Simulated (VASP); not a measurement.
# Ga2SbP (Ima2) in VASP: single point with PBEsol

Aim: the single point of Ga2SbP with PBEsol.

Program: VASP 6.6.1. These are calculated values, not measurements. Logs are shortened: lines on timing, memory, paths and dates and some standing lists are left out, and cuts for length are marked.

### Step 1. The structure

Symmetry: Ima2, No. 46, orthorhombic system. The conventional cell has a = 8.162 Å, b = 8.185 Å, c = 11.555 Å, α = 90.00°, β = 90.00°, γ = 90.00°. Ga (site symmetry m) is surrounded by 1 P at 2.35 Å and 3 Sb at 2.56 to 2.57 Å. Around Ga (site symmetry 1) lie 2 P at 2.40 to 2.41 Å and 2 Sb at 2.59 to 2.60 Å. Ga (site symmetry m) has 3 P at 2.46 to 2.48 Å and 1 Sb at 2.63 Å as nearest neighbours. Around Sb (site symmetry m) lie 4 Ga at 2.56 to 2.63 Å. Around Sb (site symmetry 2) lie 4 Ga at 2.57 to 2.60 Å. Around P (site symmetry m) lie 4 Ga at 2.35 to 2.48 Å. P (site symmetry 2) has 4 Ga at 2.40 to 2.46 Å as nearest neighbours.

The cell was built by a generator and needn't be a form met in nature.

### Step 2. Single point, PBEsol

The input, INCAR:

```
PREC     = Accurate       # precision mode
ENCUT    = 520            # plane-wave cutoff, eV
EDIFF    = 1E-6           # SCF threshold, eV
ISMEAR   = 0              # smearing method
SIGMA    = 0.01           # smearing width, eV
LREAL    = Auto         
LASPH    = T              # aspherical terms in the spheres
NELM     = 100            # most SCF steps
ALGO     = Fast           # electronic algorithm
ISIF     = 2              # what is computed and relaxed
LWAVE    = F              # write WAVECAR
LCHARG   = T              # write CHGCAR
GGA      = PS             # functional
LELF     = T              # ELF
LVHAR    = T            
NBANDS   = 86             # bands
```

The input, KPOINTS:

```
regular mesh
0
Gamma
  4 4 4
```

The input, POSCAR:

```
Ga2SbP
1.0
    0.0000000000      5.7878527274      5.7878527274
    5.7772558577      0.0080603259      5.7797924015
    5.7772558577      5.7797924015      0.0080603259
Ga Sb P
8 4 4
Direct
   -0.0249898050      0.0082348507      0.0082348507
   -0.0149003616     -0.0130282935      0.5129505727
   -0.0149003616      0.5129505727     -0.0130282935
    0.0085201035      0.5082348507      0.5082348507
    0.5173761382     -0.0070633915     -0.0070633915
    0.5149780823      0.0129505727      0.4869717065
    0.5149780823      0.4869717065      0.0129505727
    0.4967506448      0.4929366085      0.4929366085
    0.1243081590      0.1246634876      0.1246634876
    0.1258420986      0.1241579014      0.6241579014
    0.1258420986      0.6241579014      0.1241579014
    0.6263648659      0.6246634876      0.6246634876
    0.1257338598      0.6257671689      0.6257671689
    0.6227318024      0.1257671689      0.1257671689
    0.6256822963      0.1243177037      0.6243177037
    0.6256822963      0.6243177037      0.1243177037
```

Potentials or basis: VASP PAW PBE potentials, release 64 (Ga_d, Sb, P).

The run is started by

```sh
$ cat potpaw_PBE.64/Ga_d/POTCAR potpaw_PBE.64/Sb/POTCAR potpaw_PBE.64/P/POTCAR > POTCAR
$ mpirun -np 1 vasp_std > vasp.out
```

OUTCAR:

```text
PREC = Accurate
   ENCUT = 520
   EDIFF = 1E-6
   ISMEAR = 0
   LREAL = Auto
   LASPH = T
   NELM = 100
   ISIF = 2
   GGA = PS

 ion  position               nearest neighbor table
   1  0.975  0.008  0.008-  14 2.35   9 2.56  11 2.57  10 2.57
   2  0.985  0.987  0.513-  15 2.40  13 2.41   9 2.59  10 2.60
   3  0.985  0.513  0.987-  16 2.40  13 2.41   9 2.59  11 2.60
   4  0.009  0.508  0.508-  13 2.35  12 2.56  10 2.57  11 2.57
   5  0.517  0.993  0.993-  15 2.46  16 2.46  14 2.48   9 2.63
   6  0.515  0.013  0.487-  15 2.40  14 2.41  12 2.59  10 2.60
[... 8 lines left out ...]
  15  0.626  0.124  0.624-   2 2.40   6 2.40   8 2.46   5 2.46
  16  0.626  0.624  0.124-   3 2.40   7 2.40   8 2.46   5 2.46

  LATTYP: Found a body centered orthorhombic cell.
 ALAT       =     8.1624617797
 B/A-ratio  =     1.0027930354
 C/A-ratio  =     1.4155670222

  Lattice vectors:

 A1 = (  -5.7772558577,   5.7797924015,   0.0080603259)
 A2 = (  -5.7772558577,  -5.7797924015,  -0.0080603259)
 A3 = (   5.7772558577,   0.0080603259,   5.7797924015)

Analysis of symmetry for initial positions (statically):
=====================================================================
 Subroutine PRICEL returns:
 Original cell was already a primitive cell.

 Routine SETGRP: Setting up the symmetry group for a
 body centered orthorhombic supercell.

 Subroutine GETGRP returns: Found  4 space group operations
 (whereof  2 operations were pure point group operations)
 out of a pool of  8 trial point group operations.

The static configuration has the point symmetry C_1h.
 The point group associated with its full space group is C_2v.

Analysis of symmetry for dynamics (positions and initial velocities):
=====================================================================
 Subroutine PRICEL returns:
 Original cell was already a primitive cell.

 Routine SETGRP: Setting up the symmetry group for a
 body centered orthorhombic supercell.

 Subroutine GETGRP returns: Found  4 space group operations
 (whereof  2 operations were pure point group operations)
 out of a pool of  8 trial point group operations.

The dynamic configuration has the point symmetry C_1h.
 The point group associated with its full space group is C_2v.

 Subroutine INISYM returns: Found  4 space group operations
 (whereof  2 operations are pure point group operations),
 and found     1 'primitive' translations

----------------------------------------------------------------------------------------

                                     Primitive cell

  volume of cell :     385.9893

  direct lattice vectors                    reciprocal lattice vectors
     0.000000000  5.787852727  5.787852727    -0.086546279  0.086387824  0.086387824
     5.777255858  0.008060326  5.779792401     0.086546279 -0.086629108  0.086629108
     5.777255858  5.779792401  0.008060326     0.086546279  0.086629108 -0.086629108

  length of vectors
     8.185259824  8.172071366  8.172071366     0.149719640  0.149998210  0.149998210

  position of ions in fractional coordinates (direct lattice)
     0.975010195  0.008234851  0.008234851
     0.985099638  0.986971707  0.512950573
     0.985099638  0.512950573  0.986971707
     0.008520103  0.508234851  0.508234851
     0.517376138  0.992936609  0.992936609
     0.514978082  0.012950573  0.486971707
[... 8 lines left out ...]
     0.625682296  0.124317704  0.624317704
     0.625682296  0.624317704  0.124317704

  ion indices of the primitive-cell ions
   primitive index   ion index
                 1           1
                 2           2
                 3           3
                 4           4
                 5           5
                 6           6
[... 8 lines left out ...]
                15          15
                16          16

----------------------------------------------------------------------------------------

 KPOINTS: regular mesh

Automatic generation of k-mesh.
 Grid dimensions read from file:
 generate k-points for:    4    4    4

 Generating k-lattice:

  Cartesian coordinates                     Fractional coordinates (reciprocal lattice)
    -0.021636570  0.021596956  0.021596956     0.250000000  0.000000000 -0.000000000
     0.021636570 -0.021657277  0.021657277     0.000000000  0.250000000 -0.000000000
     0.021636570  0.021657277 -0.021657277     0.000000000  0.000000000  0.250000000

  Length of vectors
     0.037429910  0.037499553  0.037499553

  Shift w.r.t. Gamma in fractional coordinates (k-lattice)
     0.000000000  0.000000000  0.000000000

 Subroutine IBZKPT returns following result:
 ===========================================

 Found     18 irreducible k-points:

 Following reciprocal coordinates:
            Coordinates               Weight
  0.000000  0.000000  0.000000      1.000000
  0.250000 -0.000000 -0.000000      4.000000
  0.500000 -0.000000 -0.000000      2.000000
  0.000000  0.250000 -0.000000      4.000000
  0.250000  0.250000 -0.000000      4.000000
  0.500000  0.250000 -0.000000      8.000000
[... 10 lines left out ...]
  0.500000 -0.250000  0.250000      2.000000
  0.000000  0.500000  0.500000      1.000000
   k-points           NKPTS =     18   k-points in BZ     NKDIM =     18   number of bands    NBANDS=     86
   number of dos      NEDOS =    301   number of ions     NIONS =     16
   total plane-waves  NPLWV = 262144
   dimension x,y,z NGX =    64 NGY =   64 NGZ =   64
   dimension x,y,z NGXF=   128 NGYF=  128 NGZF=  128
   ions per type =               8   4   4
   NGX,Y,Z   is equivalent  to a cutoff of  13.00, 13.02, 13.02 a.u.
   NGXF,Y,Z  is equivalent  to a cutoff of  26.00, 26.04, 26.04 a.u.
 SYSTEM =  unknown system
   PREC   = accura    normal or accurate (medium, high low for compatibility)
   ISTART =      0    job   : 0-new  1-cont  2-samecut
   ICHARG =      2    charge: 1-file 2-atom 10-const
   ISPIN  =      1    spin polarized calculation?
   LNONCOLLINEAR =      F non collinear calculations
   LSORBIT =      F    spin-orbit coupling
   LASPH  =      T    aspherical Exc in radial PAW
   ENCUT  =  520.0 eV  38.22 Ry    6.18 a.u.  15.22 15.19 15.19*2*pi/ulx,y,z
   NELM   =    100;   NELMIN=  2; NELMDL= -5     # of ELM steps
   EDIFF  = 0.1E-05   stopping-criterion for ELM
   LREAL  =      T    real-space projection
   EDIFFG = 0.1E-04   stopping-criterion for IOM
   NSW    =      0    number of steps for IOM
   IBRION =     -1    ionic relax: 0-MD 1-quasi-New 2-CG
   NFREE  =      0    steps in history (QN), initial steepest desc. (CG)
   ISIF   =      2    stress and relaxation
   ISYM   =      2    0-nonsym 1-usesym 2-fastsym
   POTIM  = 0.5000    time-step for ionic-motion
   TEBEG  =    0.0;   TEEND  =   0.0 temperature during run
   PSTRESS=    0.0 pullay stress
   NELECT =     144.0000    total number of electrons
   NUPDOWN=      -1.0000    fix difference up-down
   EMIN   =  10.00;   EMAX   =-10.00  energy-range for DOS
   EFERMI =   0.00;   METHOD = LEGACY
   ISMEAR =     0;   SIGMA  =   0.01  broadening in eV -4-tet -1-fermi 0-gaus
   EFERMI_NEDOS =   21; number of points for ismear=-14 and -15
   IALGO  =     68    algorithm
   IMIX   =      4    mixing-type and parameters
     AMIX     =   0.40;   BMIX     =  1.00
     AMIX_MAG =   1.60;   BMIX_MAG =  1.00
  volume/ion in A,a.u.               =      24.12       162.80
  Fermi-wavevector in a.u.,A,eV,Ry     =   1.178521  2.227081 18.897285  1.388911
  Thomas-Fermi vector in A             =   2.314848
   LORBIT       =      0    0 simple, 1 ext, 2 COOP (PROOUT), +10 PAW based schemes
   GGA     = PS    functional components
   LHFCALC =     F    Hartree Fock is set to
   AEXX    =    0.0000 exact exchange contribution
   IVDW    =     0    specifies the selected vdW correction
   LEPSILON=     F    determine dielectric tensor
   LRPA    =     F    only Hartree local field effects (RPA)
 non-spin polarized calculation
 RMM-DIIS sequential band-by-band and
 Gauss-broadening in eV      SIGMA  =   0.01
  energy-cutoff  :      520.00
  volume of cell :      385.99
 maximum number of plane-waves:     10438
 NGX is ok and might be reduce to    64
   NGX = 31   NGY = 31   NGZ = 31

 number of electron     143.9999975 magnetization

 Free energy of the ion-electron system (eV)
  ---------------------------------------------------
  ext. energy  EPLUGINS =         0.00000000
  ---------------------------------------------------
  free energy    TOTEN  =       -71.03840107 eV

  energy without entropy =      -71.03840106  energy(sigma->0) =      -71.03840106

 E-fermi :   5.0854     XC(G=0):  -9.6546

 val. band max:        5.0530895576   @ k =   0.0000   0.0000   0.0000
 cond. band min:       5.1177228844   @ k =   0.0000   0.0000   0.0000
 fundamental gap:      0.0646333268
 Fermi energy:         5.0854064697

 k-point     1 :       0.0000    0.0000    0.0000
  band No.  band energies     occupation
      1     -10.2935      2.00000
      2     -10.2912      2.00000
      3     -10.2691      2.00000
      4     -10.2687      2.00000
      5     -10.2460      2.00000
      6     -10.2413      2.00000
[... 76 lines left out ...]
     83       6.6502      0.00000
     84       8.0498      0.00000

 k-point     2 :       0.2500   -0.0000   -0.0000
  band No.  band energies     occupation
      1     -10.2925      2.00000
      2     -10.2903      2.00000
      3     -10.2685      2.00000
      4     -10.2677      2.00000
      5     -10.2456      2.00000
      6     -10.2410      2.00000
[... 1381 lines left out ...]
     83       8.6471      0.00000
     84       8.6936      0.00000

 k-point    18 :       0.0000    0.5000    0.5000
  band No.  band energies     occupation
      1     -10.2897      2.00000
      2     -10.2892      2.00000
      3     -10.2664      2.00000
      4     -10.2646      2.00000
      5     -10.2465      2.00000
      6     -10.2402      2.00000
[... 76 lines left out ...]
     83       8.8173      0.00000
     84       9.2472      0.00000
 [bands above 84 left out]

------------------------ aborting loop because EDIFF is reached ----------------------------------------

  FORCE on cell =-STRESS in cart. coord.  units (eV):
  Direction    XX          YY          ZZ          XY          YZ          ZX
  --------------------------------------------------------------------------------------
  -------------------------------------------------------------------------------------
  Total        0.1967255      0.2043141      0.2043141     -0.0000000     -0.0138397      0.0000000
  in kB        0.8165747      0.8480739      0.8480739     -0.0000000     -0.0574465      0.0000000
  external PRESSURE =       0.8375742 kB  Pullay stress =       0.0000000 kB

 VOLUME and BASIS-vectors are now :
 -----------------------------------------------------------------------------
  energy-cutoff  :      520.00
  volume of cell :      385.99
      direct lattice vectors                 reciprocal lattice vectors
     0.000000000  5.787852727  5.787852727    -0.086546279  0.086387824  0.086387824
     5.777255858  0.008060326  5.779792401     0.086546279 -0.086629108  0.086629108
     5.777255858  5.779792401  0.008060326     0.086546279  0.086629108 -0.086629108

 POSITION                                       TOTAL-FORCE (eV/Angst)
 -----------------------------------------------------------------------------------
      0.09515      5.69088      5.69088         0.010447     -0.014236     -0.014236
      8.66543      8.67431     11.41024        -0.001774     -0.002086     -0.014036
      8.66543     11.41024      8.67431        -0.001774     -0.014036     -0.002086
      5.87241      2.99090      2.99090         0.010447      0.014236      0.014236
     11.47290      8.74147      8.74147        -0.011491      0.003638      0.003638
      2.88818      5.79532      3.05939        -0.001774      0.002086      0.014036
[... 8 lines left out ...]
      4.32506      7.23079      4.34492         0.000566      0.000000      0.000000
      4.32506      4.34492      7.23079         0.000566      0.000000      0.000000
 -----------------------------------------------------------------------------------
    total drift:                                0.006111      0.000006      0.000006

  FREE ENERGIE OF THE ION-ELECTRON SYSTEM (eV)
  ---------------------------------------------------
  free  energy   TOTEN  =       -71.0384010661 eV

  energy  without entropy=      -71.0384010610  energy(sigma->0) =      -71.03840106
```

Run time: 24 min. Hardware: 1 thread of Intel Xeon Platinum 8259CL at 2.50GHz (Skylake/Cascade Lake), shared host; peak memory 0.8 GiB.

What came out:

- Free energy: -71.0384 eV
- Pressure: 0.1 GPa
- Largest force: 0.023 eV/Å
- Band gap on the k mesh: 0.06 eV, direct

Forces in eV/Å, atoms in the order of the input:
```
Ga   0.010 -0.014 -0.014
Ga  -0.002 -0.002 -0.014
Ga  -0.002 -0.014 -0.002
Ga   0.010  0.014  0.014
Ga  -0.011  0.004  0.004
Ga  -0.002  0.002  0.014
Ga  -0.002  0.014  0.002
Ga  -0.011 -0.004 -0.004
Sb   0.002  0.004  0.004
Sb   0.000  0.000  0.000
Sb   0.000  0.000  0.000
Sb   0.002 -0.004 -0.004
P    0.003 -0.002 -0.002
P    0.003  0.002  0.002
P    0.001  0.000  0.000
P    0.001  0.000  0.000
```

Levels at points of the mesh, in eV from the valence-band top:
```tsv
k point	band 68	band 69	band 70	band 71	band 72	band 73	band 74	band 75	band 76	band 77
(0.00, 0.00, 0.00)	-0.99	-0.96	-0.25	-0.15	0.00	0.06	0.11	0.51	0.76	0.81
(0.50, 0.00, 0.00)	-1.79	-1.23	-1.22	-0.46	-0.43	0.41	1.22	1.33	1.35	1.50
(0.00, 0.50, 0.00)	-2.07	-1.02	-1.02	-0.65	-0.65	0.76	0.76	1.48	1.48	1.66
(0.50, 0.50, 0.00)	-1.78	-1.72	-1.61	-1.05	-0.88	1.00	1.36	1.75	1.81	2.29
(0.00, 0.50, 0.50)	-1.94	-1.55	-1.53	-1.51	-0.94	1.17	1.31	1.91	2.07	2.12
```

Caveat: the PAW data sets were made with another functional, which shifts forces and pressure a little; spin-orbit coupling is left out, which moves the levels of the heavy elements. PBEsol gaps usually lie below the measured ones, often by a third to a half.
